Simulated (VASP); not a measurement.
The input files of a VASP run:

POSCAR:
```
AsPt
1
    3.4640273734     0.0000000000     0.0000000000
   -1.7319762667     2.9998957601     0.0000000000
    0.0000000000     0.0000000000     3.3807232919
Pt As
1 1
Direct
  0.0000000000   0.0000000000   0.0000000000
  0.6666670000   0.3333330000   0.5000000000
```

INCAR:
```
SYSTEM = AsPt
PREC = Accurate
ENCUT = 400
EDIFF = 1E-6
NELM = 100
ALGO = Normal
LREAL = .FALSE.
LASPH = .TRUE.
ISMEAR = 0
SIGMA = 0.05
GGA = PE
LMAXMIX = 6
LWAVE = .FALSE.
LCHARG = .FALSE.
ISIF = 2
```

File KPOINTS:
```
Automatic mesh
0
Gamma
7 7 6
0 0 0
```

POTCAR, in this order: Pt As (PBE.64 set). Program: vasp_std.

**Question.** One choice in this input is risky. Which, and does it do harm here?

**Answer.** The risk: the lattice vectors carry noise near SYMPREC. Here it harms the symmetry and the cost, not the result: VASP finds only 4 symmetry operations instead of 12, and so 64 irreducible k-points instead of 32. The run (PBE GGA, plane waves, VASP's PBE PAW potentials (set 64)) still converges to nearly the same energy and pressure as with the clean hexagonal lattice vectors.
OSZICAR:
```
       N       E                     dE             d eps       ncg     rms          rms(c)
DAV:   1     0.470953720651E+02    0.47095E+02   -0.58050E+03  1592   0.922E+02
DAV:   2    -0.947355600397E+01   -0.56569E+02   -0.52768E+02  1577   0.192E+02
DAV:   3    -0.109686129803E+02   -0.14951E+01   -0.14690E+01  1668   0.305E+01
DAV:   4    -0.109793329639E+02   -0.10720E-01   -0.10634E-01  1519   0.280E+00
DAV:   5    -0.109794582455E+02   -0.12528E-03   -0.12525E-03  1632   0.304E-01    0.102E+01
DAV:   6    -0.107506550626E+02    0.22880E+00   -0.12959E+00  1504   0.110E+01    0.573E+00
DAV:   7    -0.107174205171E+02    0.33235E-01   -0.11169E-01  1420   0.340E+00    0.322E+00
DAV:   8    -0.107082854425E+02    0.91351E-02   -0.23068E-02  1572   0.140E+00    0.202E-01
DAV:   9    -0.107080505036E+02    0.23494E-03   -0.80986E-04  1453   0.244E-01    0.119E-01
DAV:  10    -0.107080122618E+02    0.38242E-04   -0.34412E-04  1495   0.136E-01    0.135E-02
DAV:  11    -0.107080124484E+02   -0.18661E-06   -0.66478E-06  1564   0.237E-02
   1 F= -.10708012E+02 E0= -.10707462E+02  d E =-.110157E-02
```

The structure was generated: AsPt was put into the WC type (P-6m2), which need not be its known phase. The cell was not relaxed at this level. The electron count is odd and the run is not spin-polarised, which forces a metal.
